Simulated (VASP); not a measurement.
Output of a VASP run:

**OSZICAR**
```
...
DAV:   6    -0.486118743931E+02    0.19498E-04   -0.28784E-04  3519   0.139E-01    0.248E-02
DAV:   7    -0.486118852433E+02   -0.10850E-04   -0.82519E-05  3434   0.878E-02    0.834E-03
DAV:   8    -0.486118883261E+02   -0.30828E-05   -0.54142E-06  1720   0.254E-02
   7 F= -.48611888E+02 E0= -.48610439E+02  d E =-.714171E-02
       N       E                     dE             d eps       ncg     rms          rms(c)
DAV:   1    -0.484777692941E+02    0.13412E+00   -0.40519E+01  3365   0.171E+01    0.703E-01
DAV:   2    -0.486165604919E+02   -0.13879E+00   -0.14790E+00  4298   0.655E+00    0.347E-01
DAV:   3    -0.486160570048E+02    0.50349E-03   -0.20904E-02  4372   0.171E+00    0.231E-01
DAV:   4    -0.486156369825E+02    0.42002E-03   -0.24534E-03  4223   0.442E-01    0.183E-01
DAV:   5    -0.486153157048E+02    0.32128E-03   -0.97746E-04  3511   0.483E-01    0.130E-01
DAV:   6    -0.486151941180E+02    0.12159E-03   -0.13794E-03  3498   0.282E-01    0.556E-02
DAV:   7    -0.486152151969E+02   -0.21079E-04   -0.18623E-04  3692   0.112E-01    0.402E-02
DAV:   8    -0.486152295770E+02   -0.14380E-04   -0.63804E-06  1930   0.783E-02    0.237E-02
DAV:   9    -0.486152313863E+02   -0.18093E-05   -0.55605E-05  2997   0.710E-02
   8 F= -.48615231E+02 E0= -.48614695E+02  d E =-.104848E-01
       N       E                     dE             d eps       ncg     rms          rms(c)
DAV:   1    -0.486119472520E+02    0.32823E-02   -0.19747E+00  3352   0.369E+00    0.890E-02
DAV:   2    -0.486153030468E+02   -0.33558E-02   -0.35120E-02  4330   0.941E-01    0.431E-02
DAV:   3    -0.486153330284E+02   -0.29982E-04   -0.61253E-04  4740   0.187E-01    0.293E-02
DAV:   4    -0.486153307487E+02    0.22797E-05   -0.41137E-05  2612   0.440E-02
   9 F= -.48615331E+02 E0= -.48614611E+02  d E =-.105841E-01
       N       E                     dE             d eps       ncg     rms          rms(c)
DAV:   1    -0.486147668846E+02    0.56614E-03   -0.34825E-01  3377   0.155E+00    0.399E-02
DAV:   2    -0.486153489605E+02   -0.58208E-03   -0.59648E-03  4314   0.374E-01    0.159E-02
DAV:   3    -0.486153518972E+02   -0.29367E-05   -0.92737E-05  3946   0.695E-02    0.861E-03
DAV:   4    -0.486153523139E+02   -0.41668E-06   -0.10430E-05  2063   0.737E-02
  10 F= -.48615352E+02 E0= -.48614714E+02  d E =-.106057E-01
       N       E                     dE             d eps       ncg     rms          rms(c)
DAV:   1    -0.486152514571E+02    0.10044E-03   -0.63920E-02  3351   0.664E-01    0.152E-02
DAV:   2    -0.486153506942E+02   -0.99237E-04   -0.10203E-03  4276   0.145E-01    0.487E-03
DAV:   3    -0.486153515846E+02   -0.89037E-06   -0.11330E-05  1812   0.296E-02    0.262E-03
DAV:   4    -0.486153522136E+02   -0.62902E-06   -0.43108E-06  1697   0.152E-02
  11 F= -.48615352E+02 E0= -.48614680E+02  d E =-.106056E-01
       N       E                     dE             d eps       ncg     rms          rms(c)
DAV:   1    -0.486096885126E+02    0.56631E-02   -0.34542E+00  3410   0.479E+00    0.166E-01
DAV:   2    -0.486171753190E+02   -0.74868E-02   -0.79717E-02  4207   0.159E+00    0.821E-02
DAV:   3    -0.486171434283E+02    0.31891E-04   -0.13057E-03  4652   0.377E-01    0.523E-02
DAV:   4    -0.486171134728E+02    0.29955E-04   -0.13279E-04  4423   0.127E-01    0.363E-02
DAV:   5    -0.486171094866E+02    0.39862E-05   -0.71340E-05  3284   0.571E-02
  12 F= -.48617109E+02 E0= -.48616517E+02  d E =-.175727E-02
```

**OUTCAR**
```
------------------------ aborting loop because EDIFF is reached ----------------------------------------
  FORCE on cell =-STRESS in cart. coord.  units (eV):
  Direction    XX          YY          ZZ          XY          YZ          ZX
  --------------------------------------------------------------------------------------
  Total       -1.0912037     -1.0245161     -0.8470690     -0.0372795      0.2192779      0.4903202
  in kB       -1.9954709     -1.8735201     -1.5490247     -0.0681726      0.4009908      0.8966425
  external PRESSURE =      -1.8060052 kB  Pullay stress =       0.0000000 kB
  volume of cell :      876.13
      direct lattice vectors                 reciprocal lattice vectors
     6.159403275  0.000000000  0.000000000     0.162353390 -0.145213287  0.000000000
     4.106268850  4.590948126  0.000000000     0.000000000  0.217819930  0.000000000
     0.000000000  0.000000000 30.983466104     0.000000000  0.000000000  0.032275279
 POSITION                                       TOTAL-FORCE (eV/Angst)
 -----------------------------------------------------------------------------------
      5.61521      2.51120      8.45093        -0.011592     -0.005184      0.019105
      8.72195      3.90057      9.26707        -0.000932     -0.000417      0.013851
      1.51261      0.67646     10.40637        -0.023659     -0.010580     -0.000246
      4.58339      2.04975     11.48876        -0.010614     -0.004747      0.023659
      7.73578      3.45955     12.59293         0.006868      0.003072      0.022521
      0.53871      0.24092     13.73646         0.001408      0.000630      0.012215
      3.60390      1.61171     14.89357         0.000327      0.000146      0.004041
      6.66177      2.97924     16.08990        -0.000327     -0.000146     -0.004041
      9.72696      4.35003     17.24701        -0.001408     -0.000630     -0.012215
      2.52989      1.13140     18.39054        -0.006868     -0.003072     -0.022521
      5.68228      2.54119     19.49471         0.010614      0.004747     -0.023659
      8.75306      3.91449     20.57710         0.023659      0.010580      0.000246
      1.54372      0.69037     21.71640         0.000932      0.000417     -0.013851
      4.65046      2.07975     22.53254         0.011592      0.005184     -0.019105
 -----------------------------------------------------------------------------------
    total drift:                               -0.000000     -0.000000     -0.000000
  FREE ENERGIE OF THE ION-ELECTRON SYSTEM (eV)
  ---------------------------------------------------
  free  energy   TOTEN  =       -48.6171094866 eV

  energy  without entropy=      -48.6153320054  energy(sigma->0) =      -48.61651699

 reached required accuracy - stopping structural energy minimisation
```
(Selected blocks of OUTCAR.)

File POSCAR:
```
Pb(210) slab
1
    6.1594032752     0.0000000000     0.0000000000
    4.1062688501     4.5909481262    -0.0000000000
   -0.0000000000    -0.0000000000    30.9834661038
Pb
14
Direct
  0.5476932973   0.5476932973   0.2741881031
  0.8524452589   0.8524452589   0.2999198339
  0.1442663209   0.1442663209   0.3328743354
  0.4521193206   0.4521193206   0.3670081020
  0.7526116624   0.7526116624   0.4073474963
  0.0510146052   0.0510146052   0.4449896636
  0.3507526297   0.3507526297   0.4813613010
  0.6492473703   0.6492473703   0.5186386990
  0.9489853948   0.9489853948   0.5550103364
  0.2473883376   0.2473883376   0.5926525037
  0.5478806794   0.5478806794   0.6329918980
  0.8557336791   0.8557336791   0.6671256646
  0.1475547411   0.1475547411   0.7000801661
  0.4523067027   0.4523067027   0.7258118969
```

### Question
Write an INCAR and KPOINTS that could have produced this output.

### Answer
This is not unique; one that fits is the input of the run itself, PBE GGA, plane waves, VASP's PBE PAW potentials (set 64).

### KPOINTS
```
Automatic mesh
0
Gamma
6 6 1
0 0 0
```

**INCAR**
```
SYSTEM = Pb(210) slab
PREC = Normal; ENCUT = 400; LREAL = .FALSE.
LASPH = .TRUE.
EDIFF = 1E-5; NELM = 100; NELMIN = 4
ALGO = Normal; LMAXMIX = 4
ISMEAR = 1; SIGMA = 0.1
GGA = PE
IBRION = 2; NSW = 120; ISIF = 2
EDIFFG = -0.03
LWAVE = .TRUE.; LCHARG = .FALSE.
DIPOL = 0.5 0.5 0.5
LDIPOL = .TRUE.; IDIPOL = 3
```

POTCAR, in this order: Pb_d (PBE.64 set). Program: vasp_std.

The cell is a thin slab with vacuum, built from Pb (fcc): (210) face.
